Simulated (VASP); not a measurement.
Method: PBEsol GGA, VASP's PBE PAW potentials (set 64) (plane waves; VASP 6.6.1).

A VASP calculation is set up with these files.

### POSCAR
```
WO3
5.3357220
  1.0000000731   0.0000000000   0.0000000000
  0.0000000000   1.0000000731   0.0000000000
  0.0000000000   0.0000000000   0.7343260752
W O
2 6
direct
  0.5000000000   0.0000000000   0.9400120923
  0.0000000000   0.5000000000   0.0599879077
  0.5000000000   0.0000000000   0.4878820528
  0.0000000000   0.5000000000   0.5121179472
  0.2500000000   0.2500000000   1.0000000000
  0.2500000000   0.7500000000   0.0000000000
  0.7500000000   0.7500000000   1.0000000000
  0.7500000000   0.2500000000   1.0000000000
```

**INCAR**
```
PREC = Accurate
LWAVE = F
LMAXMIX = 6   ! l cut-off of mixed one-centre charges
ALGO = Normal   ! blocked Davidson
ICHARG = 11   ! fixed density
LASPH = T
NELM = 100
LORBIT = 11
SIGMA = 0.05   ! width (eV)
ISMEAR = 0
ENCUT = 520
EDIFF = 1E-7
GGA = PS   ! PBEsol
LCHARG = F
LREAL = F   ! projection in real space or not
SYSTEM = WO3
```

KPOINTS:
```
k-points along high-symmetry lines
10
Line-mode
Reciprocal
  0.000000   0.000000   0.000000 ! GAMMA
  0.000000   0.500000   0.000000 ! X

  0.000000   0.500000   0.000000 ! X
  0.500000   0.500000   0.000000 ! M

  0.500000   0.500000   0.000000 ! M
  0.000000   0.000000   0.000000 ! GAMMA

  0.000000   0.000000   0.000000 ! GAMMA
  0.000000   0.000000   0.500000 ! Z

  0.000000   0.000000   0.500000 ! Z
  0.000000   0.500000   0.500000 ! R

  0.000000   0.500000   0.500000 ! R
  0.500000   0.500000   0.500000 ! A

  0.500000   0.500000   0.500000 ! A
  0.000000   0.000000   0.500000 ! Z

  0.000000   0.500000   0.000000 ! X
  0.000000   0.500000   0.500000 ! R

  0.500000   0.500000   0.000000 ! M
  0.500000   0.500000   0.500000 ! A
```

POTCAR, in this order: W_sv O (PBE.64 set). Program: vasp_std. Read from the step before: CHGCAR.

The run wrote:

### OSZICAR
```
       N       E                     dE             d eps       ncg     rms          rms(c)
DAV:   1     0.687273415064E+03    0.68727E+03   -0.38214E+04  7472   0.175E+03
DAV:   2    -0.244037383886E+02   -0.71168E+03   -0.68850E+03  8042   0.493E+02
DAV:   3    -0.739644270365E+02   -0.49561E+02   -0.47749E+02  8532   0.127E+02
DAV:   4    -0.751466402000E+02   -0.11822E+01   -0.11756E+01  7818   0.206E+01
DAV:   5    -0.751783590319E+02   -0.31719E-01   -0.31705E-01  8082   0.324E+00
DAV:   6    -0.751793960000E+02   -0.10370E-02   -0.10368E-02  8254   0.572E-01
DAV:   7    -0.751794271531E+02   -0.31153E-04   -0.31152E-04  8230   0.101E-01
DAV:   8    -0.751794283507E+02   -0.11977E-05   -0.11977E-05  8076   0.193E-02
DAV:   9    -0.751794284102E+02   -0.59442E-07   -0.59463E-07  6228   0.414E-03
   1 F= -.75179428E+02 E0= -.75179428E+02  d E =-.435098E-14
```

OUTCAR:
```
 val. band max:        1.5344342278   @ k =   0.0000   0.0000   0.5000

 cond. band min:       2.0671175929   @ k =   0.0000   0.0000   0.0000



 k-point     1 :       0.0000    0.0000    0.0000
  band No.  band energies     occupation
      1     -73.2509      2.00000
      2     -73.2497      2.00000
      3     -37.5351      2.00000
      4     -37.5307      2.00000
      5     -37.5234      2.00000
      6     -37.5234      2.00000
      7     -37.4498      2.00000
      8     -37.4498      2.00000
      9     -16.8957      2.00000
     10     -16.1631      2.00000
     11     -16.0696      2.00000
     12     -15.9544      2.00000
     13     -14.8676      2.00000
     14     -14.8676      2.00000
     15      -5.6414      2.00000
     16      -5.3603      2.00000
     17      -4.1008      2.00000
     18      -2.4714      2.00000
     19      -2.4714      2.00000
     20      -1.7640      2.00000
     21      -1.4335      2.00000
     22      -1.4335      2.00000
     23      -1.0602      2.00000
     24      -1.0602      2.00000
     25      -0.9935      2.00000
     26      -0.0189      2.00000
     27      -0.0189      2.00000
     28       0.1302      2.00000
     29       0.2995      2.00000
     30       0.3719      2.00000
     31       0.3719      2.00000
     32       1.5260      2.00000
     33       2.0671      0.00000
     34       2.8117      0.00000
     35       2.8117      0.00000
     36       6.2576      0.00000
     37       6.2576      0.00000
     38       6.4517      0.00000

 k-point     2 :       0.0000    0.0556    0.0000
  band No.  band energies     occupation
      1     -73.2509      2.00000
      2     -73.2497      2.00000
      3     -37.5351      2.00000
      4     -37.5308      2.00000
      5     -37.5228      2.00000
      6     -37.5227      2.00000
      7     -37.4504      2.00000
      8     -37.4504      2.00000
      9     -16.8863      2.00000
     10     -16.1648      2.00000
     11     -16.0620      2.00000
...
```

The density is held fixed in this step, so its total energy and stress have no physical meaning. Unless said otherwise, spin-orbit coupling is left out, though it shifts the bands of the heavy elements here.

The structure comes from a computed database's WO3 entry (P4/nmm); how it stands against other phases isn't given here. It was relaxed first.
